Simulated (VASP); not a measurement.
These are PBE GGA, VASP's PBE PAW potentials (set 64) (plane waves; VASP 6.6.1) values and carry that method's errors.

VASP input:

### POSCAR
```
InP, (111) planes slid
1
    4.1507170000     0.0000000000     0.0000000000
   -2.0753580000     3.5946260000     0.0000000000
    1.8159390000     1.0484330000    20.3342760000
In P
6 6
Direct
  0.9999420000   0.9999710000   0.0001000000
  0.5693860000   0.2846930000   0.1667670000
  0.1388310000   0.5694150000   0.3334330000
  0.7082750000   0.8541380000   0.5001000000
  0.2777190000   0.1388600000   0.6667670000
  0.8471640000   0.4235820000   0.8334330000
  0.9270250000   0.9635130000   0.1251000000
  0.4964690000   0.2482350000   0.2917670000
  0.0659140000   0.5329570000   0.4584330000
  0.6353580000   0.8176790000   0.6251000000
  0.2048030000   0.1024010000   0.7917670000
  0.7742470000   0.3871240000   0.9584330000
```

### INCAR
```
SIGMA = 0.05   ! width (eV)
PREC = Normal
LREAL = Auto
LWAVE = F
ALGO = Normal   ! blocked Davidson
LORBIT = 11
ISMEAR = 0   ! Gaussian
LASPH = T   ! aspherical one-centre terms
EDIFF = 1E-6
NELM = 100   ! most electronic steps
SYSTEM = InP, (111) planes slid
LMAXMIX = 4   ! l cut-off of mixed one-centre charges
ENCUT = 400   ! plane-wave cut-off (eV)
SYMPREC = 1E-4
GGA = PE
LCHARG = F
NELMIN = 4
LVHAR = T
```

KPOINTS:
```
kpoints
0
gamma
  6 6 1
0 0 0
```

POTCAR, in this order: In P (PBE.64 set). Program: vasp_std. Read from the step before: WAVECAR.

**Question.** What will the output report for the number of irreducible k-points (NKPTS), largest plane-wave count, number of space-group operations, FFT grid (NGX, NGY, NGZ)?

**Answer.** 
- number of irreducible k-points (NKPTS) = 13
- largest plane-wave count = 5523
- number of space-group operations = 2
- FFT grid (NGX, NGY, NGZ) = 20 × 20 × 100

The cell is a supercell, built from InP (zinc blende).
